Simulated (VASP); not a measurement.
Level of theory: PBE GGA, VASP's PBE PAW potentials (set 64) (plane waves; VASP).

VASP input:

File KPOINTS:
```
Automatic
0
G
 7 7 7
0 0 0
```

### INCAR
```
SYSTEM = Al3Sc
PREC = Accurate
ENCUT = 400
EDIFF = 1E-6
NELM = 100
ALGO = Normal
LREAL = .FALSE.
LASPH = .TRUE.
ISMEAR = 1
SIGMA = 0.1
GGA = PE
LMAXMIX = 4
LWAVE = .FALSE.
LCHARG = .FALSE.
ISIF = 2
```

### POSCAR
```
Al3Sc
1
    4.1380510000     0.0000000000     0.0000000000
    0.0000000000     4.0999910000     0.0000000000
    0.0000000000     0.0000000000     4.1803850000
Sc Al
1 3
Direct
  0.0000000000   0.0000000000   0.0000000000
  0.0000000000   0.5000000000   0.5000000000
  0.5000000000   0.0000000000   0.5000000000
  0.5206350000   0.5000000000   0.0000000000
```

POTCAR, in this order: Sc_sv Al (PBE.64 set). Program: vasp_std.

The resulting files:

OUTCAR:
```
 ion  position               nearest neighbor table
   1  0.000  0.000  0.000-   4 2.85   4 2.85   2 2.93   2 2.93   2 2.93   2 2.93   3 2.94   3 2.94
                             3 2.94   3 2.94   4 2.97   4 2.97
   2  0.000  0.500  0.500-   4 2.88   4 2.88   3 2.91   3 2.91   3 2.91   3 2.91   1 2.93   1 2.93
                             1 2.93   1 2.93   4 3.00   4 3.00
   3  0.500  0.000  0.500-   2 2.91   2 2.91   2 2.91   2 2.91   4 2.93   4 2.93   4 2.93   4 2.93
                             1 2.94   1 2.94   1 2.94   1 2.94
   4  0.521  0.500  0.000-   1 2.85   1 2.85   2 2.88   2 2.88   3 2.93   3 2.93   3 2.93   3 2.93
                             1 2.97   1 2.97   2 3.00   2 3.00
  LATTYP: Found a simple orthorhombic cell.
 ALAT       =     4.0999910000
 B/A-ratio  =     1.0092829472
 C/A-ratio  =     1.0196083357
 Subroutine PRICEL returns:
 Original cell was already a primitive cell.
 Subroutine GETGRP returns: Found  4 space group operations
The static configuration has the point symmetry C_2v.
The dynamic configuration has the point symmetry C_2v.
 Subroutine INISYM returns: Found  4 space group operations
 Subroutine IBZKPT returns following result:
 Found     64 irreducible k-points:

 Following reciprocal coordinates:
            Coordinates               Weight
  0.000000  0.000000  0.000000      1.000000
...
```

### OSZICAR
```
       N       E                     dE             d eps       ncg     rms          rms(c)
DAV:   1     0.939292939669E+02    0.93929E+02   -0.73274E+03  1808   0.105E+03
DAV:   2    -0.139109208884E+02   -0.10784E+03   -0.10612E+03  1818   0.334E+02
DAV:   3    -0.201822504018E+02   -0.62713E+01   -0.60088E+01  2742   0.635E+01
DAV:   4    -0.203084074649E+02   -0.12616E+00   -0.12543E+00  2568   0.100E+01
DAV:   5    -0.203116522022E+02   -0.32447E-02   -0.32427E-02  2602   0.152E+00    0.837E+00
DAV:   6    -0.193319841572E+02    0.97967E+00   -0.51359E+00  3024   0.255E+01    0.290E+00
DAV:   7    -0.192835856774E+02    0.48398E-01   -0.10920E-01  2428   0.301E+00    0.172E+00
DAV:   8    -0.192593982958E+02    0.24187E-01   -0.42944E-02  2876   0.196E+00    0.249E-01
DAV:   9    -0.192590862954E+02    0.31200E-03   -0.39894E-03  2504   0.780E-01    0.115E-01
DAV:  10    -0.192589875482E+02    0.98747E-04   -0.45334E-04  3034   0.255E-01    0.635E-02
DAV:  11    -0.192589961183E+02   -0.85701E-05   -0.82850E-05  2834   0.885E-02    0.370E-02
DAV:  12    -0.192589833507E+02    0.12768E-04   -0.10846E-04  3004   0.123E-01    0.711E-03
DAV:  13    -0.192589828474E+02    0.50331E-06   -0.70804E-06  2452   0.280E-02
   1 F= -.19258983E+02 E0= -.19258782E+02  d E =-.601877E-03
```

**OUTCAR**
```
------------------------ aborting loop because EDIFF is reached ----------------------------------------
  FORCE on cell =-STRESS in cart. coord.  units (eV):
  Direction    XX          YY          ZZ          XY          YZ          ZX
  --------------------------------------------------------------------------------------
  Total       -0.8042336     -0.4025810     -1.4286639      0.0000000      0.0000000      0.0000000
  in kB      -18.1676088     -9.0942897    -32.2734666      0.0000000      0.0000000      0.0000000
  external PRESSURE =     -19.8451217 kB  Pullay stress =       0.0000000 kB
  volume of cell :       70.92
      direct lattice vectors                 reciprocal lattice vectors
     4.138051000  0.000000000  0.000000000     0.241659661  0.000000000  0.000000000
     0.000000000  4.099991000  0.000000000     0.000000000  0.243902974  0.000000000
     0.000000000  0.000000000  4.180385000     0.000000000  0.000000000  0.239212417
 POSITION                                       TOTAL-FORCE (eV/Angst)
 -----------------------------------------------------------------------------------
      0.00000      0.00000      0.00000         0.361433      0.000000      0.000000
      0.00000      2.05000      2.09019         0.131040      0.000000      0.000000
      2.06903      0.00000      2.09019         0.013973      0.000000      0.000000
      2.15441      2.05000      0.00000        -0.506445      0.000000      0.000000
 -----------------------------------------------------------------------------------
    total drift:                               -0.000121     -0.000000     -0.000000
  FREE ENERGIE OF THE ION-ELECTRON SYSTEM (eV)
  ---------------------------------------------------
  free  energy   TOTEN  =       -19.2589828474 eV

  energy  without entropy=      -19.2583809708  energy(sigma->0) =      -19.25878222
```
(Selected blocks of OUTCAR.)

File OUTCAR:
```
 val. band max:        6.8395730496   @ k =   0.4286   0.0000   0.2857

 cond. band min:       6.8458551317   @ k =   0.4286   0.1429   0.4286


 Fermi energy:         6.8419801179

 k-point     1 :       0.0000    0.0000    0.0000
  band No.  band energies     occupation
      1     -42.1722      2.00000
      2     -20.8699      2.00000
      3     -20.8636      2.00000
      4     -20.8594      2.00000
      5      -2.8947      2.00000
      6       4.2678      2.00000
      7       4.4184      2.00000
      8       5.0139      2.00000
      9       5.1730      2.00000
     10       5.2744      2.00000
     11       8.1874     -0.00000
     12       8.2109     -0.00000
     13       8.2130     -0.00000
     14       8.2423     -0.00000

 k-point     2 :       0.1429    0.0000    0.0000
  band No.  band energies     occupation
      1     -42.1718      2.00000
      2     -20.8695      2.00000
      3     -20.8687      2.00000
      4     -20.8590      2.00000
      5      -2.7125      2.00000
      6       3.1052      2.00000
      7       4.4906      2.00000
      8       5.0464      2.00000
      9       5.2984      2.00000
     10       5.9670      2.00000
     11       8.0687     -0.00000
     12       8.1505     -0.00000
     13       8.2668     -0.00000
     14       8.8995      0.00000

 k-point     3 :       0.2857    0.0000    0.0000
  band No.  band energies     occupation
      1     -42.1712      2.00000
      2     -20.8802      2.00000
      3     -20.8686      2.00000
      4     -20.8581      2.00000
      5      -2.1778      2.00000
      6       1.4921      2.00000
      7       4.9022      2.00000
      8       5.1175      2.00000
      9       5.3458      2.00000
     10       6.8795      0.41185
     11       7.8717     -0.00000
     12       8.0247     -0.00000
     13       8.3950     -0.00000
     14       8.8326     -0.00000

 k-point     4 :       0.4286    0.0000    0.0000
  band No.  band energies     occupation
...
```

The compound is Al3Sc in the L1_2 structure. The cell was not relaxed at this level, atoms are displaced from their ideal sites.
